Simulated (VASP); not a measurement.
Calculation: PBE GGA, VASP's PBE PAW potentials (set 64) (plane waves; VASP).

VASP input:

### KPOINTS
```
Automatic mesh
0
Gamma
1 1 1
0 0 0
```

### POSCAR
```
AsSi63
10.9370750
  0.9999999726   0.0000000000   0.0000000000
  0.0000000000   0.9999999726   0.0000000000
  0.0000000000   0.0000000000   0.9999999726
Si As
63 1
direct
  0.4998793906   0.0000117457   0.0002990100
  0.6254217406   0.1260008114   0.1261837478
  0.7498716652   0.2502171752   0.0008907378
  0.8740840954   0.3744880655   0.1260411960
  0.7498697883   0.0004261243   0.2502471931
  0.8741589295   0.1260316663   0.3745267735
  0.9999322780   0.9998416623   0.0001081647
  0.1256368741   0.1256477114   0.1256033338
  0.2504172214   0.2504000522   0.9996701792
  0.3744982662   0.3744170783   0.1258877062
  0.4998818871   0.4997895012   0.0003001031
  0.6256210093   0.6256299061   0.1256096652
  0.7498511822   0.7499086253   0.9995336820
  0.8743904484   0.8743926859   0.1256134964
  0.2504253637   0.9996053658   0.2502733434
  0.3745543565   0.1259790158   0.3745003249
  0.4998935978   0.2500614987   0.2498284341
  0.6312454204   0.3694757029   0.3694096901
  0.7506756935   0.5005095880   0.2495038015
  0.8744217316   0.6257614212   0.3745318323
  0.4998800453   0.9999029818   0.5001081524
  0.6255508464   0.1256915929   0.6255605069
  0.7506138450   0.2497192961   0.5005557906
  0.8745324216   0.3743193579   0.6256783216
  0.7498094971   0.9993550880   0.7496765419
  0.8744339868   0.1256289157   0.8744280913
  0.9998656812   0.4998732626   0.0003735510
  0.1259133668   0.6254789782   0.1260280603
  0.2502060516   0.7500045784   0.0008405464
  0.3744948538   0.8742235807   0.1260310657
  0.9995213778   0.2504219092   0.2502044687
  0.1258238724   0.3744800302   0.3744469190
  0.2497595404   0.4997047243   0.2495843172
  0.3688562620   0.6316073307   0.3688309350
  0.5004883263   0.7508021751   0.2493629617
  0.6256819193   0.8742933012   0.3745739449
  0.9997880183   0.9998379603   0.5001225236
  0.1259059980   0.1258666384   0.6254352898
  0.2496801002   0.2498052172   0.4999374886
  0.3680913371   0.3686720908   0.6323280774
  0.6311550948   0.6309365576   0.6317942412
  0.7503013475   0.7502917806   0.4999933287
  0.8739314535   0.8740555302   0.6254673103
  0.2503183392   0.0005054959   0.7497210721
  0.3745344815   0.1259383053   0.8742103465
  0.5004062481   0.2496054916   0.7506249460
  0.6256565326   0.3742619812   0.8746826988
  0.7508204013   0.4992151633   0.7507931348
  0.8742449511   0.6255157371   0.8742333406
  0.0005148674   0.7499542744   0.2501995440
  0.1259453127   0.8742602932   0.3744990634
  0.9999711258   0.4998090990   0.5000779693
  0.1254976729   0.6257580866   0.6255391617
  0.2494962236   0.7508020794   0.5005379730
  0.3744207228   0.8743912867   0.6256619854
  0.0006493433   0.2502616570   0.7497475466
  0.1257438574   0.3744667543   0.8744192021
  0.2490475132   0.5007570639   0.7510584830
  0.3743872769   0.6258206220   0.8747050045
  0.4994540176   0.7507189236   0.7506516438
  0.6255010092   0.8742539380   0.8742389946
  0.9993160029   0.7499778356   0.7496684879
  0.1256182599   0.8744118703   0.8743832832
  0.4992796575   0.4998097600   0.5011272697
```

**INCAR**
```
NUPDOWN = 1
PREC = Normal
LCHARG = .FALSE.
ISYM = 0
LWAVE = .TRUE.
LREAL = Auto   # projection in real space or not
LMAXMIX = 4   # l cut-off of mixed one-centre charges
MAGMOM = 64*0.0156
LORBIT = 11   # lm-projected
ISPIN = 2   # spin-polarised
LHYPERFINE = .TRUE.
ALGO = Fast   # Davidson, then RMM-DIIS
ENCUT = 400   # plane-wave cut-off (eV)
EDIFF = 1E-6   # SCF stop (eV)
NELECT = 259.0
ISMEAR = 0   # Gaussian
NELM = 100   # most electronic steps
SIGMA = 0.05   # width (eV)
LASPH = .TRUE.   # aspherical one-centre terms
NELMIN = 4
SYSTEM = AsSi63
GGA = PE   # PBE
```

POTCAR, in this order: Si As (PBE.64 set). Program: vasp_gam. Read from the step before: WAVECAR.

The resulting files:

File OSZICAR:
```
       N       E                     dE             d eps       ncg     rms          rms(c)
DAV:   1    -0.327116246970E+03   -0.32712E+03   -0.26744E-05   856   0.119E-02    0.483E-03
RMM:   2    -0.327116246524E+03    0.44606E-06   -0.34733E-06   497   0.344E-03    0.186E-03
RMM:   3    -0.327116246504E+03    0.20202E-07   -0.17676E-06   481   0.187E-03    0.972E-04
RMM:   4    -0.327116246528E+03   -0.24109E-07   -0.29979E-07   418   0.981E-04
   1 F= -.32711625E+03 E0= -.32709754E+03  d E =-.374223E-01  mag=     1.0000
```

OUTCAR:
```
------------------------ aborting loop because EDIFF is reached ----------------------------------------
  FORCE on cell =-STRESS in cart. coord.  units (eV):
  Direction    XX          YY          ZZ          XY          YZ          ZX
  --------------------------------------------------------------------------------------
  Total       23.5944559     23.5689858     23.6149067      0.0713974     -0.0347833      0.0119046
  in kB       28.8946218     28.8634302     28.9196665      0.0874358     -0.0425969      0.0145789
  external PRESSURE =      28.8925728 kB  Pullay stress =       0.0000000 kB
  volume of cell :     1308.29
      direct lattice vectors                 reciprocal lattice vectors
    10.937074700  0.000000000  0.000000000     0.091432127  0.000000000  0.000000000
     0.000000000 10.937074700  0.000000000     0.000000000  0.091432127  0.000000000
     0.000000000  0.000000000 10.937074700     0.000000000  0.000000000  0.091432127
 POSITION                                       TOTAL-FORCE (eV/Angst)
 -----------------------------------------------------------------------------------
      5.46722      0.00013      0.00327         0.000252     -0.005034      0.009367
      6.84028      1.37808      1.38008         0.011370     -0.006363     -0.000493
      8.20140      2.73664      0.00974         0.008713     -0.001663      0.000961
      9.55992      4.09580      1.37852        -0.001611     -0.000499      0.007560
      8.20138      0.00466      2.73697         0.009846     -0.003678     -0.008218
      9.56074      1.37842      4.09623         0.001102     -0.005302     -0.006335
     10.93633     10.93534      0.00118        -0.000817     -0.003583      0.007198
      1.37410      1.37422      1.37373         0.001328     -0.001998      0.001702
      2.73883      2.73864     10.93347        -0.009625     -0.003110      0.005161
      4.09592      4.09503      1.37684        -0.004559      0.001288     -0.001731
      5.46725      5.46624      0.00328        -0.001261      0.001090     -0.000681
      6.84246      6.84256      1.37380         0.005296      0.003014      0.000172
      8.20118      8.20181     10.93197         0.008098      0.009464      0.005881
      9.56327      9.56330      1.37384         0.000373      0.001776      0.003571
      2.73892     10.93276      2.73726        -0.011125     -0.007399     -0.011910
      4.09653      1.37784      4.09594        -0.002144     -0.009168      0.001227
      5.46737      2.73494      2.73239        -0.005947     -0.010079     -0.015377
      6.90398      4.04098      4.04026         0.007830     -0.012410     -0.018245
      8.21020      5.47411      2.72884         0.001230     -0.015888     -0.005208
      9.56362      6.84400      4.09628         0.006074     -0.003426     -0.002103
      5.46723     10.93601      5.46972        -0.002656     -0.009514      0.008097
      6.84170      1.37470      6.84180         0.006302     -0.003305      0.006660
      8.20952      2.73120      5.47462         0.003926     -0.001575     -0.000893
      9.56483      4.09396      6.84309        -0.000210     -0.000377      0.005860
      8.20072     10.93002      8.19927         0.006136      0.006283      0.006083
      9.56375      1.37401      9.56369        -0.004854     -0.003893     -0.002125
     10.93561      5.46715      0.00409        -0.001604     -0.001681      0.006416
      1.37712      6.84091      1.37838        -0.002384      0.008786      0.001393
      2.73652      8.20286      0.00919        -0.002172      0.010794      0.000730
      4.09588      9.56145      1.37841        -0.005797      0.005696      0.000961
     10.93184      2.73888      2.73650        -0.000659     -0.004835     -0.010775
      1.37615      4.09572      4.09535        -0.002203     -0.000883     -0.000826
      2.73164      5.46531      2.72972        -0.006660     -0.004455     -0.011161
      4.03421      6.90794      4.03393        -0.001958     -0.002581     -0.001786
      5.47388      8.21158      2.72730        -0.008912      0.005745     -0.009307
      6.84313      9.56221      4.09674         0.001968      0.012322     -0.003020
     10.93476     10.93530      5.46988        -0.000790     -0.003443      0.002549
      1.37704      1.37661      6.84043         0.001450     -0.004702      0.007130
      2.73077      2.73214      5.46785        -0.011704     -0.009109      0.004113
      4.02584      4.03219      6.91582        -0.005984     -0.007648      0.003595
      6.90299      6.90060      6.90998         0.011064      0.018159      0.000374
      8.20610      8.20600      5.46846         0.013738      0.017475      0.004773
      9.55825      9.55961      6.84078         0.001991      0.002735      0.008418
      2.73775      0.00553      8.19976        -0.003196     -0.006537      0.002849
      4.09631      1.37740      9.56130        -0.004113     -0.001250     -0.001287
      5.47298      2.72995      8.20964        -0.008946     -0.001498     -0.002144
      6.84285      4.09333      9.56647         0.003034      0.002736     -0.000526
      8.21178      5.45995      8.21148         0.000465      0.004196     -0.005033
      9.56168      6.84131      9.56156        -0.000268      0.007782      0.000985
      0.00563      8.20231      2.73645        -0.000060      0.013982     -0.010160
      1.37747      9.56185      4.09592        -0.004850      0.009579     -0.005648
     10.93676      5.46645      5.46939        -0.006482     -0.002924      0.009380
      1.37258      6.84396      6.84157        -0.001687     -0.000883      0.007244
      2.72876      8.21158      5.47442        -0.001219      0.010666      0.000819
      4.09507      9.56328      6.84291        -0.004562      0.006711      0.004322
      0.00710      2.73713      8.20004        -0.010154      0.002787      0.002732
      1.37527      4.09557      9.56359         0.005132      0.002659      0.000643
      2.72385      5.47682      8.21438         0.007120     -0.022461     -0.007802
      4.09470      6.84465      9.56671        -0.002662     -0.006125      0.002358
      5.46257      8.21067      8.20993         0.008499      0.012391      0.003248
      6.84115      9.56178      9.56162         0.004607      0.003570      0.001747
     10.92959      8.20256      8.19918         0.001706      0.007959      0.003813
      1.37390      9.56351      9.56320         0.001322      0.000506     -0.000560
      5.46066      5.46646      5.48087         0.003864     -0.000867     -0.006737
 -----------------------------------------------------------------------------------
    total drift:                               -0.047951     -0.052243      0.062063
  FREE ENERGIE OF THE ION-ELECTRON SYSTEM (eV)
  ---------------------------------------------------
  free  energy   TOTEN  =      -327.1162465281 eV

  energy  without entropy=     -327.0788242244  energy(sigma->0) =     -327.09753538

 total charge

# of ion       s       p       d       tot
------------------------------------------
    1        0.759   0.933   0.000   1.693
    2        0.740   0.948   0.000   1.688
    3        0.739   0.949   0.000   1.688
    4        0.739   0.949   0.000   1.688
    5        0.739   0.949   0.000   1.687
    6        0.740   0.947   0.000   1.688
    7        0.742   0.943   0.000   1.685
    8        0.741   0.945   0.000   1.686
    9        0.739   0.949   0.000   1.688
   10        0.739   0.950   0.000   1.689
   11        0.743   0.943   0.000   1.686
   12        0.741   0.948   0.000   1.689
   13        0.739   0.949   0.000   1.688
   14        0.739   0.947   0.000   1.686
   15        0.739   0.949   0.000   1.687
   16        0.741   0.948   0.000   1.689
   17        0.737   0.955   0.000   1.692
   18        0.746   0.924   0.000   1.670
   19        0.737   0.955   0.000   1.692
   20        0.741   0.948   0.000   1.689
...
```
(Selected blocks of OUTCAR.)

The cell is charged, with a uniform compensating background. Its energy holds no correction for the periodic images, and its pressure depends on the arbitrary zero of the potential, so neither is a property of the isolated defect.  The supercell is sampled at Γ alone, which is coarse: total energies, pressure and levels can be off, energies of defects by several tenths of an eV.

The cell is a supercell with a defect, built from Si (diamond): As_Si, charge -2. Arsenic is a shallow donor in silicon and has no localised level for these extra electrons: they fill conduction-band states spread over the cell, so this is not a true charge state of the defect.
